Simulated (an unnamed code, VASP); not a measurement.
**GaP: VASP beside the unnamed code**

One calculation is typed for both programs; each brings its own data sets. How far apart do they land? The cell is generated by rule, not measured, and may not be a known phase. Of the first pair: The structure shown is the start of the unnamed-code relaxation below; VASP solves that cell, so the two are compared at the walk's first step.

Program: the unnamed code. Level of theory: plane waves, with VASP 6.6.1 beside it; LDA. Results are calculated unless marked as measured.

### Step 1. The starting structure

The structure is trigonal, space group R3m (No. 160). Conventional cell: a = 4.066 Å, b = 4.066 Å, c = 9.252 Å, α = 90.00°, β = 90.00°, γ = 120.00°. Nearest to Ga lie 4 P at 2.31 to 2.47 Å. Nearest to P lie 4 Ga at 2.31 to 2.47 Å. Farther neighbours are not listed.

### Step 2. The unnamed code: relaxation, LDA

The unnamed code runs on its default PAW (the set named soft_2) files.

The two programs are compared at the cell with which this relaxation starts, whose forces are those of its first step.

Input file input.yaml:

```yaml
crystal:
  lattice:
    - [4.066, 0.0, 0.0]
    - [-2.033, 3.5212592918, 0.0]
    - [0.0, 0.0, 9.2523822086]
  atoms:
    - { symbol: Ga, position: [0.0, 0.0, 0.0] }
    - { symbol: P, position: [0.0, 0.0, 0.25] }
    - { symbol: Ga, position: [0.3333333333, 0.6666666667, 0.3333333333] }
    - { symbol: P, position: [0.3333333333, 0.6666666667, 0.5833333333] }
    - { symbol: Ga, position: [0.6666666667, 0.3333333333, 0.6666666667] }
    - { symbol: P, position: [0.6666666667, 0.3333333333, 0.9166666667] }
kpoints:
  mp_grid: { grid: [6, 6, 4] }
scf:
  occupations: { method: fixed }
  max_iter: 120
hamiltonian:
  xc: lda
output: {}
relax:
  f_tol: 0.01
  max_steps: 40
  cell: { fix: [a, b, angles] }
```

Launch:

```console
$ dft run input.yaml --threads 4 --pin off --max-ram 8192MiB --backend cpu --events-out ev --progress --plain --runs-dir out
```

Numbers of over 12 decimals in the logs are rounded to 6 here.

The log of the run:

```text
Engine: dft, aarch64-unknown-linux-gnu
Pseudopotentials: kind: paw
Pseudopotential: Ga, paw, valence charge 13, recommended cutoff 420 eV (normal), Ga.paw
Pseudopotential: P, paw, valence charge 5, recommended cutoff 420 eV (normal), P.paw
Functional definition: SPW92
  exchange = slater_x
  correlation = pw_c
Crystal: 6 atoms, lattice volume = 132.470 Å³
Basis set: ecut = 420 eV, 2599 PW (Γ)
Bands: 33, of which v1, the nominal top of the filled ones, is band 27 counted from 1 (26 counted from 0)
Symmetry: 18 space group operations
Space group: R3m (ITA 160), of the structure as read, at distance tolerance 5.1e-5 Å
k-points: 24 of 144 (time reversal used)
Non-local potential: Ga, projectors of the file, l = 0: 2, l = 1: 2, l = 2: 3, l = 3: 1
Non-local potential: P, projectors of the file, l = 0: 2, l = 1: 2, l = 2: 2
PAW form: soft (Blöchl's): semilocal exchange-correlation on the pseudo side does not see the compensation charge
PAW frozen core: Ga, regenerated for the run's functional, and the local potential with it (the file was generated under x = pbe(κ = 0.804, μ = 0.219515), c = pbe(β = 0.066725))
PAW frozen core: P, regenerated for the run's functional, and the local potential with it (the file was generated under x = pbe(κ = 0.804, μ = 0.219515), c = pbe(β = 0.066725))
PAW one-centre angular grid: Ga, 590 points (default); XC on 64 Gauss nodes
PAW one-centre angular grid: P, 110 points (default); XC on 64 Gauss nodes
Initial density: superposition of atomic densities (neutral atoms: chi_scale 0, normalization atom), corrected by the library's trained network
Initial wavefunctions: pseudopotential atomic-orbital guess
Functional: x = slater, c = lda
SCF iter   1: F=—  HF=-13300.669490 eV  |F-HF|=—  |Δ(HF+E_count)|=         —  Δρ=6.20e-3  dr2=5.37e-2  ethr=1.77e-3  ⟨swp⟩=5.4  Hψ=2978  notcnv=0  defer=71
preconditioner: auto → Resta (q_TF=auto, 2.349 Å⁻¹)  ε∞=4.1  [insulator: Δε(μ)=0.646 eV  Ē_g=13.575 eV  n_scr=36 (ndim 8)  ℏωp=23.7 eV  f_vac=0.024  ε∞_Penn≈4.1]
SCF iter   2: F=—  HF=-13300.651425 eV  |F-HF|=—  |Δ(HF+E_count)|=   1.81e-2  Δρ=3.21e-3  dr2=1.06e-2  ethr=9.95e-5  ⟨swp⟩=2.3  Hψ=1196  notcnv=0  defer=89
SCF iter   3: F=—  HF=-13300.649314 eV  |F-HF|=—  |Δ(HF+E_count)|=   2.11e-3  Δρ=7.90e-4  dr2=7.57e-4  ethr=1.96e-5  ⟨swp⟩=2.5  Hψ=1476  notcnv=0  defer=67
automatic band count: iteration 3 solves 32 bands in place of 33: the levels show a gap, and the empty bands left out lie too high to hold charge; the band table lists the bands solved (type scf.n_extra_bands for more)
SCF iter   4: F=—  HF=-13300.648890 eV  |F-HF|=—  |Δ(HF+E_count)|=   4.24e-4  Δρ=3.13e-4  dr2=1.46e-4  ethr=1.40e-6  ⟨swp⟩=2.0  Hψ=1457  notcnv=0  defer=65
SCF iter   5: F=—  HF=-13300.648884 eV  |F-HF|=—  |Δ(HF+E_count)|=   6.80e-6  Δρ=9.17e-5  dr2=1.80e-5  ethr=2.71e-7  ⟨swp⟩=2.1  Hψ=1405  notcnv=0  defer=64
SCF iter   6: F=—  HF=-13300.648883 eV  |F-HF|=—  |Δ(HF+E_count)|=   1.16e-6  Δρ=1.74e-5  dr2=4.93e-7  ethr=3.33e-8  ⟨swp⟩=2.5  Hψ=1489  notcnv=0  defer=64
SCF iter   7: F=-13300.648883 eV  HF=-13300.648883 eV  |F-HF|=1.45e-9  |Δ(HF+E_count)|=   1.68e-7  Δρ=2.00e-6  dr2=5.14e-9  ethr=1.85e-10  ⟨swp⟩=5.0  Hψ=2950  notcnv=0
SCF 1 converged in 7 iterations: F = -13300.648883 eV  dr2 = 5.14e-9
  greatest PAW one-centre occupation: 0.995 electrons in one spin orbital (limit 2), on the Ga atom at site 4 (counted from 0), in its partial waves of l = 2
relax step   1: F+E_penalty+E_count = -13300.64888269 eV  Δ(F+E_penalty+E_count) = +0.000e0 eV  max|allowed force component| = 4.964e-1 eV/Å  Δτ_max = 0.0000 Å  P = -7.599 GPa  Ω = 132.470 Å³  fix = [a, b, alpha, beta, gamma]  reactions: a -11.053, b -11.053 GPa  (7 SCF iters, dr2 threshold 1.00e-7 eV, accepted)
[...]
relax step   2: F+E_penalty+E_count = -13300.69988195 eV  Δ(F+E_penalty+E_count) = -5.100e-2 eV  max|allowed force component| = 6.581e-2 eV/Å  Δτ_max = 0.0371 Å  P = -6.347 GPa  Ω = 128.845 Å³  energy of the carried Pulay correction = +7.949e-4 eV  fix = [a, b, alpha, beta, gamma]  reactions: a -10.335, b -10.335 GPa  (6 SCF iters, dr2 threshold 6.00e-7 eV, accepted)
[...]
relax step   3: F+E_penalty+E_count = -13300.70449106 eV  Δ(F+E_penalty+E_count) = -4.609e-3 eV  max|allowed force component| = 5.638e-2 eV/Å  Δτ_max = 0.0037 Å  P = -6.775 GPa  Ω = 129.738 Å³  energy of the carried Pulay correction = +5.969e-4 eV  fix = [a, b, alpha, beta, gamma]  reactions: a -10.451, b -10.451 GPa  (5 SCF iters, dr2 threshold 6.00e-7 eV, accepted)
[...]
relax step   4: F+E_penalty+E_count = -13300.70522558 eV  Δ(F+E_penalty+E_count) = -7.345e-4 eV  max|allowed force component| = 1.415e-3 eV/Å  Δτ_max = 0.0015 Å  P = -6.963 GPa  Ω = 130.044 Å³  energy of the carried Pulay correction = +5.296e-4 eV  fix = [a, b, alpha, beta, gamma]  reactions: a -10.447, b -10.447 GPa  (4 SCF iters, dr2 threshold 6.00e-7 eV, accepted)
[...]
relax step   5: F+E_penalty+E_count = -13300.70472645 eV  Δ(F+E_penalty+E_count) = +4.991e-4 eV  max|allowed force component| = 1.523e-3 eV/Å  Δτ_max = 0.0000 Å  P = -6.965 GPa  Ω = 130.044 Å³  fix = [a, b, alpha, beta, gamma]  reactions: a -10.450, b -10.450 GPa  stress off target by 3.05e-3 GPa on what of the cell is left free  SCF on the basis re-selected at this cell (its energy is not comparable with the rows above)  (6 SCF iters)
basis re-selected at this cell: Δ(F+E_penalty+E_count) = +4.991e-4 eV, ΔP = -0.003 GPa vs the last step (what re-selecting the basis moved, of the pressure what is left beyond the Pulay correction that the steps carried, after the strain that the cell walked since its last selection, with what the two solves' SCF thresholds leave and, on support functions, any second-order correction that the steps lacked; it is no m [...]
SCF converged after 6 iterations
Free energy (F): -13300.704726 eV
Harris-Foulkes:  -13300.704726 eV  (|F-HF|=0.00e0)
Internal energy: -13300.704726 eV  (E = F + TS)
E sigma→0 (E₀):  -13300.704726 eV
Fermi energy:    6.239240 eV
--- Per-component energies (eV) ---
  E_band       = -229.681769
  E_kinetic    = 553.837549
  E_local      = -6756.050704  (includes V_loc(G=0)·N_el)
  E_nonlocal   = 1385.736060
  E_hartree    = 3105.125252
  E_xc         = -386.917448
  E_vxc        = -354.577594  (∫ρ·V_xc dr)
  E_paw        = -7359.781052  (= ΣΔE_a)
  E_vpaw       = -1268.877098  (= ΣTr[D̂ρ^β])
  E_aug_tail   = -0.000364  (compensation charges beyond the density's cutoff)
  E_ewald      = -3848.191514
  E_core_change = 5.537494  (= ΣΔE_core)
  E_smearing   = -0.000000  (= −TS)
  E_closure    = 0.000000  (closes the sum)
  Σ components = -13300.704726   (vs F -13300.704726, Δ=0.00e0)
--- Forces (eV/Å), atoms counted from 1 ---
  atom   1  Ga    -0.00000000     0.00000000    -0.00152329
  atom   2  P      0.00000000    -0.00000000     0.00152322
  atom   3  Ga     0.00000000     0.00000000    -0.00152329
  atom   4  P      0.00000000    -0.00000000     0.00152322
  atom   5  Ga     0.00000000     0.00000000    -0.00152329
  atom   6  P      0.00000000    -0.00000000     0.00152322
  max |Σ_I F_I| component: 1.92e-7 eV/Å
--- Stress (GPa, compression-positive) ---
      -10.449512      -0.000000      -0.000000
       -0.000000     -10.449512       0.000000
        0.000000       0.000000       0.003049
  P = ⅓ Tr σ = -6.9653 GPa (-69.653 kbar)
--- Relaxed structure (4 steps of the walk, 4 accepted, 1 SCFs on fresh bases) ---
  F+E_penalty+E_count = -13300.70472645 eV   max|allowed force component| = 1.523e-3 eV/Å   (the final SCF, on the basis selected at the relaxed cell)
  cell:  # Å, volume = 130.0435 Å³
    - [4.066000, 0, 0]
    - [-2.033000, 3.521259, 0]
    - [0, 0, 9.082876]
  atoms:
    - { symbol: Ga, position: [-9.523320489749387e-19, 0, -0.00376957] }
    - { symbol: P, position: [9.523320489749383e-19, 0, 0.253770] }
    - { symbol: Ga, position: [0.333333, 0.666667, 0.329564] }
    - { symbol: P, position: [0.333333, 0.666667, 0.587103] }
    - { symbol: Ga, position: [0.666667, 0.333333, 0.662897] }
    - { symbol: P, position: [0.666667, 0.333333, 0.920436] }
```

The job ended after 7.7 s (4 threads of Arm Neoverse V2, shared host; peak memory 0.41 GiB).

The column dr2 measures how far the density is from self-consistency, as an energy; F and HF (Harris–Foulkes) agree once it is small.

### Step 3. VASP: single point, LDA, start cell, pair 1

The same cell, functional (in two slightly different forms) and mesh now go to VASP, with its own data sets.

Lines of VASP's logs that name or quote its potential files are left out.

Input file INCAR:

```
SYSTEM = GaP
PREC = Accurate
ENCUT = 400
EDIFF = 1E-06
NELM = 120
ISMEAR = 0
SIGMA = 0.01
LREAL = .FALSE.
ALGO = Normal
GGA = CA
NBANDS = 33
LORBIT = 11
LWAVE = .FALSE.
LCHARG = .FALSE.
ISIF = 2
LASPH = .TRUE.
GGA_COMPAT = .FALSE.
EFERMI = MIDGAP
KPAR = 2
```

Input file POSCAR:

```
GaP
1.0
    4.0660000000      0.0000000000      0.0000000000
   -2.0330000000      3.5212590000      0.0000000000
    0.0000000000      0.0000000000      9.2523820000
Ga P
3 3
Direct
    0.0000000000      0.0000000000      0.0000000000
    0.3333333333      0.6666666667      0.3333332973
    0.6666666667      0.3333333333      0.6666667027
    0.0000000000      0.0000000000      0.2500000540
    0.3333333333      0.6666666667      0.5833333513
    0.6666666667      0.3333333333      0.9166666487
```

Input file KPOINTS:

```
Automatic mesh
0
Gamma
6 6 4
0 0 0
```

PAW data sets: Ga_d and P (LDA family, release 64).

Launch:

```console
$ mpirun -np 2 vasp_std
```

The log of the run:

```text
[banner, memory and clock lines left out]
running    2 mpi-ranks, on    1 nodes
 distrk:  each k-point on    1 cores,    2 groups
 distr:  one band on    1 cores,    1 groups

 POSCAR found type information on POSCAR GaP
 POSCAR found :  2 types and       6 ions
 LDA part: xc-table for (Slater(with rela. corr.)+CA(PZ))
 , standard interpolation
 POSCAR, INCAR and KPOINTS ok, starting setup
 FFT: planning ... GRIDC
 FFT: planning ... GRID_SOFT
 FFT: planning ... GRID
 WAVECAR not read
 entering main loop
       N       E                     dE             d eps       ncg     rms          rms(c)
DAV:   1     0.361660677250E+03    0.36166E+03   -0.22597E+04  1681   0.200E+03
DAV:   2     0.184458382115E+02   -0.34321E+03   -0.33443E+03  1704   0.458E+02
DAV:   3    -0.294945586121E+02   -0.47940E+02   -0.46919E+02  1903   0.140E+02
DAV:   4    -0.315556164134E+02   -0.20611E+01   -0.20544E+01  2009   0.306E+01
DAV:   5    -0.316080749044E+02   -0.52458E-01   -0.52426E-01  2221   0.450E+00    0.692E+00
DAV:   6    -0.308354831586E+02    0.77259E+00   -0.15826E+00  2264   0.136E+01    0.413E+00
DAV:   7    -0.307227513975E+02    0.11273E+00   -0.60180E-01  1916   0.344E+00    0.140E+00
DAV:   8    -0.307128418741E+02    0.99095E-02   -0.10239E-01  2010   0.334E+00    0.222E-01
DAV:   9    -0.307120383523E+02    0.80352E-03   -0.10962E-02  2244   0.145E+00    0.115E-01
DAV:  10    -0.307120829353E+02   -0.44583E-04   -0.11031E-03  2153   0.290E-01    0.599E-02
DAV:  11    -0.307121189603E+02   -0.36025E-04   -0.17840E-04  2086   0.806E-02    0.205E-02
DAV:  12    -0.307121112102E+02    0.77502E-05   -0.18559E-05  2267   0.320E-02    0.171E-02
DAV:  13    -0.307121100476E+02    0.11625E-05   -0.48136E-06  1757   0.128E-02    0.545E-03
DAV:  14    -0.307121098388E+02    0.20886E-06   -0.12179E-06  1117   0.713E-03
   1 F= -.30712110E+02 E0= -.30712110E+02  d E =0.000000E+00
```

[end of part 1 of 2]

[Lines on the potential files, build, host, timing and source positions are cut from VASP's logs without a mark.]

[Logs are printed without paths, hosts, clocks, repeated set-up lines and the standing remarks that a program may print on its own settings, such as how far it seeks lower states.]

[Hosts, paths, dates, database ids (printed as entryN), source tags and the programs' standing remarks are cut or masked in the printed files.]

[VASP runs that did not converge can be left out without a line of their own.]
